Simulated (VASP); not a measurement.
All values below come from PBE GGA, VASP's PBE PAW potentials (set 64) (plane waves; VASP).

The input files of a VASP run:

### KPOINTS
```
Automatic mesh
0
Gamma
  7 7 1
```

**INCAR**
```
# general
SYSTEM   =  Si slab of Si/CoSi2
PREC     =  Normal
ENCUT    =  350
LREAL    =  Auto
LASPH    =  .TRUE.
SYMPREC  =  1E-4

# electronic loop
EDIFF    =  1E-5
NELM     =  100
NELMIN   =  4
ALGO     =  Normal

# smearing
ISMEAR   =  1
SIGMA    =  0.1

# functional
GGA      =  PE

# ions
IBRION   =  2
NSW      =  70
ISIF     =  2
EDIFFG   =  -0.03

# output
LWAVE    =  .TRUE.
LCHARG   =  .FALSE.

# other
LDIPOL   =  .TRUE.
IDIPOL   =  3
DIPOL    =  0.5 0.5 0.5
```

**POSCAR**
```
Si slab of Si/CoSi2
1
    3.8402970000     0.0000000000     0.0000000000
   -1.9201480000     3.3257950000     0.0000000000
    0.0000000000     0.0000000000    22.0550760000
Si
6
Direct
  0.6666670000   0.3333330000   0.3756000000
  0.0000000000   0.0000000000   0.3400580000
  0.3333330000   0.6666670000   0.5177710000
  0.6666670000   0.3333330000   0.4822290000
  0.0000000000   0.0000000000   0.6599420000
  0.3333330000   0.6666670000   0.6244000000
```

POTCAR, in this order: Si (PBE.64 set). Program: vasp_std.

Output

OSZICAR:
```
       N       E                     dE             d eps       ncg     rms          rms(c)
DAV:   1     0.888720397627E+02    0.88872E+02   -0.67129E+03   256   0.808E+02
DAV:   2    -0.244117641430E+02   -0.11328E+03   -0.11237E+03   376   0.156E+02
DAV:   3    -0.306133274186E+02   -0.62016E+01   -0.61698E+01   304   0.430E+01
DAV:   4    -0.307839686538E+02   -0.17064E+00   -0.17052E+00   448   0.853E+00
DAV:   5    -0.307857281168E+02   -0.17595E-02   -0.17594E-02   360   0.844E-01    0.802E+00
DAV:   6    -0.302616365848E+02    0.52409E+00   -0.80823E-01   336   0.369E+00    0.474E+00
DAV:   7    -0.300732328990E+02    0.18840E+00   -0.60359E-01   328   0.379E+00    0.708E-01
DAV:   8    -0.300740950512E+02   -0.86215E-03   -0.36514E-02   384   0.119E+00    0.299E-01
DAV:   9    -0.300736767489E+02    0.41830E-03   -0.57089E-03   320   0.450E-01    0.137E-01
DAV:  10    -0.300737016363E+02   -0.24887E-04   -0.14292E-03   400   0.214E-01    0.818E-02
DAV:  11    -0.300736242522E+02    0.77384E-04   -0.28286E-04   344   0.801E-02    0.411E-02
DAV:  12    -0.300735281990E+02    0.96053E-04   -0.45656E-04   368   0.875E-02    0.196E-02
DAV:  13    -0.300736578192E+02   -0.12962E-03   -0.48921E-05   304   0.345E-02    0.876E-03
DAV:  14    -0.300736547078E+02    0.31113E-05   -0.47118E-05   288   0.248E-02
   1 F= -.30073655E+02 E0= -.30072181E+02  d E =-.300737E+02
       N       E                     dE             d eps       ncg     rms          rms(c)
DAV:   1    -0.301240280217E+02   -0.50370E-01   -0.92466E-01   296   0.547E+00    0.404E-01
DAV:   2    -0.301273418185E+02   -0.33138E-02   -0.45582E-02   376   0.128E+00    0.174E-01
DAV:   3    -0.301269673017E+02    0.37452E-03   -0.26915E-03   408   0.306E-01    0.907E-02
DAV:   4    -0.301269578442E+02    0.94575E-05   -0.57847E-04   384   0.139E-01    0.266E-02
DAV:   5    -0.301269909183E+02   -0.33074E-04   -0.76228E-05   328   0.529E-02    0.133E-02
DAV:   6    -0.301269961665E+02   -0.52482E-05   -0.44981E-06   192   0.149E-02
   2 F= -.30126996E+02 E0= -.30126758E+02  d E =-.533415E-01
       N       E                     dE             d eps       ncg     rms          rms(c)
DAV:   1    -0.301327814149E+02   -0.57905E-02   -0.16199E-01   280   0.228E+00    0.158E-01
DAV:   2    -0.301333357339E+02   -0.55432E-03   -0.86628E-03   384   0.548E-01    0.608E-02
DAV:   3    -0.301333321355E+02    0.35984E-05   -0.47659E-04   400   0.124E-01    0.355E-02
DAV:   4    -0.301333435416E+02   -0.11406E-04   -0.47195E-05   376   0.450E-02    0.125E-02
DAV:   5    -0.301333538871E+02   -0.10346E-04   -0.11442E-05   240   0.206E-02    0.367E-03
DAV:   6    -0.301333571069E+02   -0.32198E-05   -0.15054E-06   184   0.881E-03
   3 F= -.30133357E+02 E0= -.30133564E+02  d E =-.597024E-01
       N       E                     dE             d eps       ncg     rms          rms(c)
DAV:   1    -0.301334805467E+02   -0.12666E-03   -0.42536E-03   288   0.368E-01    0.251E-02
DAV:   2    -0.301334958673E+02   -0.15321E-04   -0.22156E-04   376   0.877E-02    0.975E-03
DAV:   3    -0.301334976584E+02   -0.17911E-05   -0.90656E-06   208   0.200E-02    0.532E-03
DAV:   4    -0.301335014762E+02   -0.38178E-05   -0.31873E-06   176   0.132E-02
   4 F= -.30133501E+02 E0= -.30133791E+02  d E =-.598468E-01
       N       E                     dE             d eps       ncg     rms          rms(c)
DAV:   1    -0.301359718404E+02   -0.24742E-02   -0.28978E-02   304   0.109E+00    0.867E-02
DAV:   2    -0.301360314604E+02   -0.59620E-04   -0.19507E-03   416   0.260E-01    0.380E-02
DAV:   3    -0.301360305078E+02    0.95261E-06   -0.99439E-05   360   0.589E-02    0.176E-02
DAV:   4    -0.301360272146E+02    0.32932E-05   -0.56035E-06   256   0.160E-02
   5 F= -.30136027E+02 E0= -.30136027E+02  d E =-.252574E-02
       N       E                     dE             d eps       ncg     rms          rms(c)
DAV:   1    -0.301365322172E+02   -0.50171E-03   -0.19289E-02   312   0.890E-01    0.723E-02
DAV:   2    -0.301365734143E+02   -0.41197E-04   -0.13229E-03   416   0.212E-01    0.308E-02
DAV:   3    -0.301365729190E+02    0.49529E-06   -0.66333E-05   352   0.481E-02    0.143E-02
DAV:   4    -0.301365706377E+02    0.22813E-05   -0.37632E-06   224   0.131E-02
   6 F= -.30136571E+02 E0= -.30136362E+02  d E =-.306916E-02
```

### OUTCAR
```
------------------------ aborting loop because EDIFF is reached ----------------------------------------
  FORCE on cell =-STRESS in cart. coord.  units (eV):
  Direction    XX          YY          ZZ          XY          YZ          ZX
  --------------------------------------------------------------------------------------
  Total        1.2862590      1.2862591      0.0015583      0.0000002      0.0000000     -0.0000000
  in kB        7.3159402      7.3159413      0.0088630      0.0000011      0.0000000     -0.0000000
  external PRESSURE =       4.8802482 kB  Pullay stress =       0.0000000 kB
  volume of cell :      281.69
      direct lattice vectors                 reciprocal lattice vectors
     3.840297000  0.000000000  0.000000000     0.260396527  0.150339955  0.000000000
    -1.920148000  3.325795000  0.000000000     0.000000000  0.300679988  0.000000000
     0.000000000  0.000000000 22.055076000     0.000000000  0.000000000  0.045341036
 POSITION                                       TOTAL-FORCE (eV/Angst)
 -----------------------------------------------------------------------------------
      1.92015      1.10860      8.22249        -0.000000      0.000000     -0.003655
      0.00000      0.00000      7.53210        -0.000000      0.000000     -0.013593
     -0.00000      2.21720     11.41006        -0.000000      0.000000     -0.009031
      1.92015      1.10860     10.64501         0.000000     -0.000000      0.009031
      0.00000      0.00000     14.52298        -0.000000     -0.000000      0.013593
     -0.00000      2.21720     13.83259         0.000000     -0.000000      0.003655
 -----------------------------------------------------------------------------------
    total drift:                               -0.000000     -0.000000      0.000000
  FREE ENERGIE OF THE ION-ELECTRON SYSTEM (eV)
  ---------------------------------------------------
  free  energy   TOTEN  =       -30.1365706377 eV

  energy  without entropy=      -30.1359443828  energy(sigma->0) =      -30.13636189

 reached required accuracy - stopping structural energy minimisation
```
(Selected blocks of OUTCAR.)

CONTCAR:
```
Si slab of Si/CoSi2
   1.00000000000000
     3.8402970000000001    0.0000000000000000    0.0000000000000000
    -1.9201480000000000    3.3257949999999998    0.0000000000000000
     0.0000000000000000    0.0000000000000000   22.0550759999999997
  Si
     6
Direct
     0.6666669999999968    0.3333330000000032    0.3728160355272778
     0.0000000000000000    0.0000000000000000    0.3415132039637191
     0.3333330000000032    0.6666669999999968    0.5173440338095424
     0.6666669999999968    0.3333330000000032    0.4826559661904574
     0.0000000000000000    0.0000000000000000    0.6584867960362807
     0.3333330000000032    0.6666669999999968    0.6271839644727224
```

The cell is a thin slab with vacuum, cut from Si (diamond) normal to the cube's body diagonal. Its faces are bare, with dangling bonds, and the run has no spin polarization. The smallest surface cell and the symmetry keep the faces unreconstructed, whereas real silicon surfaces of this orientation reconstruct. The relaxed structure and energy are therefore those of an ideal film, held at fixed in-plane lattice vectors.
